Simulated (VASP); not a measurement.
Output of a VASP run:

OSZICAR:
```
       N       E                     dE             d eps       ncg     rms          rms(c)
DAV:   1     0.791103058134E+02    0.79110E+02   -0.75580E+03   480   0.121E+03
DAV:   2    -0.471196928593E+01   -0.83822E+02   -0.78717E+02   604   0.216E+02
DAV:   3    -0.932123320779E+01   -0.46093E+01   -0.45758E+01   692   0.481E+01
DAV:   4    -0.949526412420E+01   -0.17403E+00   -0.17391E+00   696   0.770E+00
DAV:   5    -0.949673421396E+01   -0.14701E-02   -0.14699E-02   648   0.804E-01    0.158E+01
DAV:   6    -0.926422308098E+01    0.23251E+00   -0.47168E-01   564   0.370E+00    0.101E+01
DAV:   7    -0.926797265356E+01   -0.37496E-02   -0.33333E-01   684   0.367E+00    0.185E+00
DAV:   8    -0.926442783007E+01    0.35448E-02   -0.47687E-02   580   0.116E+00    0.386E-01
DAV:   9    -0.926468970229E+01   -0.26187E-03   -0.15659E-03   604   0.302E-01    0.134E-01
DAV:  10    -0.926502532263E+01   -0.33562E-03   -0.29117E-04   548   0.128E-01    0.206E-02
DAV:  11    -0.926504965396E+01   -0.24331E-04   -0.29864E-05   680   0.351E-02    0.241E-02
DAV:  12    -0.926505240787E+01   -0.27539E-05   -0.54680E-06   576   0.155E-02    0.627E-03
DAV:  13    -0.926505243247E+01   -0.24600E-07   -0.26989E-07   412   0.375E-03
   1 F= -.92650524E+01 E0= -.92650524E+01  d E =-.926505E+01
       N       E                     dE             d eps       ncg     rms          rms(c)
DAV:   1    -0.937050814174E+01   -0.10546E+00   -0.24189E+00   524   0.122E+01    0.253E+00
DAV:   2    -0.929778779638E+01    0.72720E-01   -0.20131E-01   600   0.357E+00    0.118E+00
DAV:   3    -0.927200714802E+01    0.25781E-01   -0.50133E-02   828   0.154E+00    0.992E-01
DAV:   4    -0.927146651696E+01    0.54063E-03   -0.75981E-03   832   0.520E-01    0.559E-01
DAV:   5    -0.927220571820E+01   -0.73920E-03   -0.48796E-03   796   0.386E-01    0.986E-02
DAV:   6    -0.927217060105E+01    0.35117E-04   -0.11216E-04   712   0.764E-02    0.488E-02
DAV:   7    -0.927216898419E+01    0.16169E-05   -0.16581E-05   780   0.231E-02    0.157E-02
DAV:   8    -0.927216825878E+01    0.72541E-06   -0.98418E-07   392   0.999E-03
   2 F= -.92721683E+01 E0= -.92721683E+01  d E =-.711583E-02
       N       E                     dE             d eps       ncg     rms          rms(c)
DAV:   1    -0.927543281513E+01   -0.32638E-02   -0.72233E-02   548   0.211E+00    0.396E-01
DAV:   2    -0.927317684594E+01    0.22560E-02   -0.56703E-03   604   0.618E-01    0.186E-01
DAV:   3    -0.927239308097E+01    0.78376E-03   -0.20446E-03   788   0.306E-01    0.136E-01
DAV:   4    -0.927243080266E+01   -0.37722E-04   -0.10706E-04   912   0.658E-02    0.753E-02
DAV:   5    -0.927246393537E+01   -0.33133E-04   -0.12986E-04   812   0.625E-02    0.938E-03
DAV:   6    -0.927246291663E+01    0.10187E-05   -0.30616E-06   556   0.136E-02    0.624E-03
DAV:   7    -0.927246278587E+01    0.13076E-06   -0.39019E-07   332   0.414E-03
   3 F= -.92724628E+01 E0= -.92724628E+01  d E =-.741035E-02
```

### OUTCAR
```
------------------------ aborting loop because EDIFF is reached ----------------------------------------
  FORCE on cell =-STRESS in cart. coord.  units (eV):
  Direction    XX          YY          ZZ          XY          YZ          ZX
  --------------------------------------------------------------------------------------
  Total        0.0036113      0.0036113      0.0036113      0.0000000      0.0000000     -0.0000000
  in kB        0.0924527      0.0924527      0.0924527      0.0000000      0.0000000     -0.0000000
  external PRESSURE =       0.0924527 kB  Pullay stress =       0.0000000 kB
  volume of cell :       62.58
      direct lattice vectors                 reciprocal lattice vectors
     0.000000000  3.151205894  3.151205894    -0.158669416  0.158669416  0.158669416
     3.151205894  0.000000000  3.151205894     0.158669416 -0.158669416  0.158669416
     3.151205894  3.151205894  0.000000000     0.158669416  0.158669416 -0.158669416
 POSITION                                       TOTAL-FORCE (eV/Angst)
 -----------------------------------------------------------------------------------
      0.00000      0.00000      0.00000        -0.000000     -0.000000     -0.000000
      3.15121      3.15121      3.15121         0.000000      0.000000      0.000000
 -----------------------------------------------------------------------------------
    total drift:                                0.000000      0.000000      0.000000
  FREE ENERGIE OF THE ION-ELECTRON SYSTEM (eV)
  ---------------------------------------------------
  free  energy   TOTEN  =        -9.2724627859 eV

  energy  without entropy=       -9.2724627859  energy(sigma->0) =       -9.27246279

 reached required accuracy - stopping structural energy minimisation
```
(Selected blocks of OUTCAR.)

POSCAR:
```
SrSe
1
    0.0000000000     3.1200000000     3.1200000000
    3.1200000000     0.0000000000     3.1200000000
    3.1200000000     3.1200000000     0.0000000000
Sr Se
1 1
Direct
  0.0000000000   0.0000000000   0.0000000000
  0.5000000000   0.5000000000   0.5000000000
```

Q: Write an INCAR and KPOINTS that could have produced this output.

A: Several could match; the one computed here: the input of the run itself, PBE GGA, plane waves, VASP's PBE PAW potentials (set 64).

### INCAR
```
NELM = 100   ! most electronic steps
SYSTEM = SrSe
LREAL = .False.
ENCUT = 520
EDIFFG = -0.01   ! ionic stop
EDIFF = 1E-6
LCHARG = .False.
PREC = Accurate
ISIF = 3
LWAVE = .False.
IBRION = 2   ! conjugate gradients
GGA = PE
NSW = 60   ! most ionic steps
SIGMA = 0.05   ! width (eV)
ALGO = Normal
LMAXMIX = 4   ! l cut-off of mixed one-centre charges
ISMEAR = 0   ! Gaussian
LASPH = .True.   ! aspherical one-centre terms
```

**KPOINTS**
```
Automatic mesh
0
Gamma
7 7 7
0 0 0
```

POTCAR, in this order: Sr_sv Se (PBE.64 set). Program: vasp_std.

Energy and stress use the plane-wave basis of the starting cell.

The compound is SrSe in the rock salt structure. This run relaxes it. Symmetry was kept, so distortions that lower it aren't found.
